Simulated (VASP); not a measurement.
Calculation: LDA (Ceperley-Alder, Perdew-Zunger), VASP's LDA PAW potentials (set 64) (plane waves; VASP).

A VASP calculation is set up with these files.

### INCAR
```
ALGO=Normal
EDIFF=1E-6
EDIFFG=-0.02
ENCUT=400
IBRION=2
ISIF=3
ISMEAR=0
LASPH=.TRUE.
LCHARG=.FALSE.
LMAXMIX=4
LREAL=.FALSE.
LWAVE=.FALSE.
NELM=100
NSW=60
PREC=Accurate
SIGMA=0.05
SYSTEM=MgBr2
```

**POSCAR**
```
MgBr2
1
    3.7455929053     0.0000000000     0.0000000000
   -1.8727964527     3.2437785951    -0.0000000000
    0.0000000000     0.0000000000     6.2059624626
Mg Br
1 2
Direct
  0.0000000000   0.0000000000   0.0000000000
  0.3333330000   0.6666670000   0.2406904982
  0.6666670000   0.3333330000   0.7593095018
```

KPOINTS:
```
Automatic mesh
0
Gamma
6 6 4
0 0 0
```

POTCAR, in this order: Mg Br (LDA.64 set). Program: vasp_std.

Output of the run:

File OSZICAR:
```
       N       E                     dE             d eps       ncg     rms          rms(c)
DAV:   1     0.758191308651E+02    0.75819E+02   -0.56693E+03   592   0.877E+02
DAV:   2    -0.512495039291E+01   -0.80944E+02   -0.74813E+02   832   0.165E+02
DAV:   3    -0.108516300332E+02   -0.57267E+01   -0.57074E+01   732   0.511E+01
DAV:   4    -0.109074914067E+02   -0.55861E-01   -0.55835E-01   708   0.623E+00
DAV:   5    -0.109081438757E+02   -0.65247E-03   -0.65245E-03   728   0.659E-01    0.430E+00
DAV:   6    -0.107239817751E+02    0.18416E+00   -0.23973E-01   604   0.276E+00    0.267E+00
DAV:   7    -0.106858795191E+02    0.38102E-01   -0.12615E-01   660   0.202E+00    0.800E-01
DAV:   8    -0.106832922277E+02    0.25873E-02   -0.78718E-03   688   0.577E-01    0.625E-02
DAV:   9    -0.106832650089E+02    0.27219E-04   -0.24130E-04   680   0.125E-01    0.518E-02
DAV:  10    -0.106832644961E+02    0.51279E-06   -0.25904E-05   712   0.355E-02    0.232E-02
DAV:  11    -0.106832639078E+02    0.58828E-06   -0.35847E-06   656   0.130E-02
   1 F= -.10683264E+02 E0= -.10683264E+02  d E =-.106833E+02
       N       E                     dE             d eps       ncg     rms          rms(c)
DAV:   1    -0.106840763051E+02   -0.81181E-03   -0.31927E-02   584   0.116E+00    0.112E-01
DAV:   2    -0.106837690774E+02    0.30723E-03   -0.11621E-03   668   0.278E-01    0.486E-02
DAV:   3    -0.106836573296E+02    0.11175E-03   -0.25650E-04   680   0.102E-01    0.175E-02
DAV:   4    -0.106836493432E+02    0.79864E-05   -0.17137E-05   668   0.314E-02    0.110E-02
DAV:   5    -0.106836472832E+02    0.20599E-05   -0.42459E-06   696   0.147E-02    0.313E-03
DAV:   6    -0.106836472582E+02    0.25064E-07   -0.45898E-07   320   0.445E-03
   2 F= -.10683647E+02 E0= -.10683647E+02  d E =-.383350E-03
       N       E                     dE             d eps       ncg     rms          rms(c)
DAV:   1    -0.106844378263E+02   -0.79054E-03   -0.46278E-02   576   0.140E+00    0.133E-01
DAV:   2    -0.106839950186E+02    0.44281E-03   -0.16839E-03   680   0.334E-01    0.588E-02
DAV:   3    -0.106838337861E+02    0.16123E-03   -0.36988E-04   656   0.122E-01    0.212E-02
DAV:   4    -0.106838221841E+02    0.11602E-04   -0.24780E-05   680   0.378E-02    0.130E-02
DAV:   5    -0.106838192093E+02    0.29748E-05   -0.61347E-06   716   0.176E-02    0.376E-03
DAV:   6    -0.106838191731E+02    0.36176E-07   -0.66131E-07   316   0.534E-03
   3 F= -.10683819E+02 E0= -.10683819E+02  d E =-.555265E-03
       N       E                     dE             d eps       ncg     rms          rms(c)
DAV:   1    -0.106843984398E+02   -0.57923E-03   -0.20119E-02   576   0.899E-01    0.935E-02
DAV:   2    -0.106841831590E+02    0.21528E-03   -0.65914E-04   644   0.193E-01    0.400E-02
DAV:   3    -0.106841001430E+02    0.83016E-04   -0.15425E-04   696   0.794E-02    0.205E-02
DAV:   4    -0.106840919902E+02    0.81528E-05   -0.14182E-05   712   0.270E-02    0.107E-02
DAV:   5    -0.106840911549E+02    0.83534E-06   -0.16843E-06   440   0.979E-03
   4 F= -.10684091E+02 E0= -.10684091E+02  d E =-.271982E-03
       N       E                     dE             d eps       ncg     rms          rms(c)
DAV:   1    -0.106874239922E+02   -0.33320E-02   -0.18198E-01   576   0.271E+00    0.282E-01
DAV:   2    -0.106854723914E+02    0.19516E-02   -0.60031E-03   656   0.581E-01    0.120E-01
DAV:   3    -0.106847252325E+02    0.74716E-03   -0.13921E-03   688   0.239E-01    0.612E-02
DAV:   4    -0.106846525497E+02    0.72683E-04   -0.12909E-04   712   0.816E-02    0.316E-02
DAV:   5    -0.106846454491E+02    0.71006E-05   -0.16564E-05   708   0.290E-02    0.505E-03
DAV:   6    -0.106846453848E+02    0.64338E-07   -0.12274E-06   332   0.765E-03
   5 F= -.10684645E+02 E0= -.10684645E+02  d E =-.826212E-03
       N       E                     dE             d eps       ncg     rms          rms(c)
DAV:   1    -0.106957166961E+02   -0.11071E-01   -0.73652E-01   576   0.545E+00    0.567E-01
DAV:   2    -0.106877974978E+02    0.79192E-02   -0.24497E-02   656   0.117E+00    0.243E-01
DAV:   3    -0.106847994284E+02    0.29981E-02   -0.56282E-03   684   0.483E-01    0.123E-01
DAV:   4    -0.106845152105E+02    0.28422E-03   -0.52199E-04   704   0.164E-01    0.622E-02
DAV:   5    -0.106844881376E+02    0.27073E-04   -0.63863E-05   712   0.572E-02    0.106E-02
DAV:   6    -0.106844879242E+02    0.21342E-06   -0.50311E-06   616   0.150E-02
   6 F= -.10684488E+02 E0= -.10684488E+02  d E =-.668751E-03
       N       E                     dE             d eps       ncg     rms          rms(c)
DAV:   1    -0.106886746450E+02   -0.41865E-02   -0.25297E-01   576   0.319E+00    0.331E-01
DAV:   2    -0.106859486797E+02    0.27260E-02   -0.81952E-03   656   0.684E-01    0.143E-01
DAV:   3    -0.106848935151E+02    0.10552E-02   -0.20065E-03   680   0.285E-01    0.730E-02
DAV:   4    -0.106847970595E+02    0.96456E-04   -0.15902E-04   712   0.914E-02    0.386E-02
DAV:   5    -0.106847861083E+02    0.10951E-04   -0.24600E-05   704   0.352E-02    0.527E-03
DAV:   6    -0.106847860217E+02    0.86634E-07   -0.19226E-06   472   0.944E-03
   7 F= -.10684786E+02 E0= -.10684786E+02  d E =-.966849E-03
       N       E                     dE             d eps       ncg     rms          rms(c)
DAV:   1    -0.106852031489E+02   -0.41704E-03   -0.50113E-02   576   0.143E+00    0.115E-01
DAV:   2    -0.106851197656E+02    0.83383E-04   -0.21733E-03   672   0.335E-01    0.470E-02
DAV:   3    -0.106850676761E+02    0.52090E-04   -0.88637E-05   640   0.637E-02    0.293E-02
DAV:   4    -0.106850552000E+02    0.12476E-04   -0.30210E-05   664   0.363E-02    0.145E-02
DAV:   5    -0.106850544989E+02    0.70110E-06   -0.20432E-06   564   0.108E-02
   8 F= -.10685054E+02 E0= -.10685054E+02  d E =-.268477E-03
       N       E                     dE             d eps       ncg     rms          rms(c)
DAV:   1    -0.106867266240E+02   -0.16714E-02   -0.45223E-01   576   0.430E+00    0.342E-01
DAV:   2    -0.106859641546E+02    0.76247E-03   -0.19752E-02   668   0.101E+00    0.141E-01
DAV:   3    -0.106854982048E+02    0.46595E-03   -0.79413E-04   640   0.191E-01    0.874E-02
DAV:   4    -0.106853881391E+02    0.11007E-03   -0.27545E-04   672   0.110E-01    0.430E-02
DAV:   5    -0.106853825261E+02    0.56131E-05   -0.18207E-05   664   0.319E-02    0.572E-03
DAV:   6    -0.106853824423E+02    0.83784E-07   -0.62498E-07   352   0.623E-03
   9 F= -.10685382E+02 E0= -.10685382E+02  d E =-.596421E-03
```

### OUTCAR
```
------------------------ aborting loop because EDIFF is reached ----------------------------------------
  FORCE on cell =-STRESS in cart. coord.  units (eV):
  Direction    XX          YY          ZZ          XY          YZ          ZX
  --------------------------------------------------------------------------------------
  Total       -0.0288361     -0.0288361      0.0029067      0.0000000      0.0000000      0.0000000
  in kB       -0.6212455     -0.6212455      0.0626225      0.0000000      0.0000000      0.0000000
  external PRESSURE =      -0.3932895 kB  Pullay stress =       0.0000000 kB
  volume of cell :       74.37
      direct lattice vectors                 reciprocal lattice vectors
     3.758004850 -0.000000000 -0.000000000     0.266098645  0.153632125  0.000000000
    -1.879002425  3.254527654  0.000000000     0.000000000  0.307264250 -0.000000000
    -0.000000000  0.000000000  6.080499358     0.000000000 -0.000000000  0.164460177
 POSITION                                       TOTAL-FORCE (eV/Angst)
 -----------------------------------------------------------------------------------
      3.75800     -0.00000     -0.00000         0.000000     -0.000000     -0.000000
     -0.00000      2.16969      1.49132        -0.000000      0.000000     -0.003694
      1.87900      1.08484      4.58917         0.000000     -0.000000      0.003694
 -----------------------------------------------------------------------------------
    total drift:                               -0.000000      0.000000      0.000000
  FREE ENERGIE OF THE ION-ELECTRON SYSTEM (eV)
  ---------------------------------------------------
  free  energy   TOTEN  =       -10.6853824423 eV

  energy  without entropy=      -10.6853824423  energy(sigma->0) =      -10.68538244

 reached required accuracy - stopping structural energy minimisation
```
(Selected blocks of OUTCAR.)

### CONTCAR
```
MgBr2
   1.00000000000000
     3.7580048499078460   -0.0000000000001882   -0.0000000000000000
    -1.8790024250042512    3.2545276543119961    0.0000000000000000
    -0.0000000000000001    0.0000000000000001    6.0804993584631823
  Mg              Br
     1     2
Direct
     1.0000000000000000    0.0000000000000000    0.0000000000000000
     0.3333330000000032    0.6666669999999968    0.2452635296822007
     0.6666669999999968    0.3333330000000032    0.7547364703177993
```

The structure comes from a computed database's MgBr2 entry (P-3m1); how it stands against other phases isn't given here. This run relaxes it. Symmetry was kept, so distortions that lower it aren't found. The start is the result of an earlier pass.
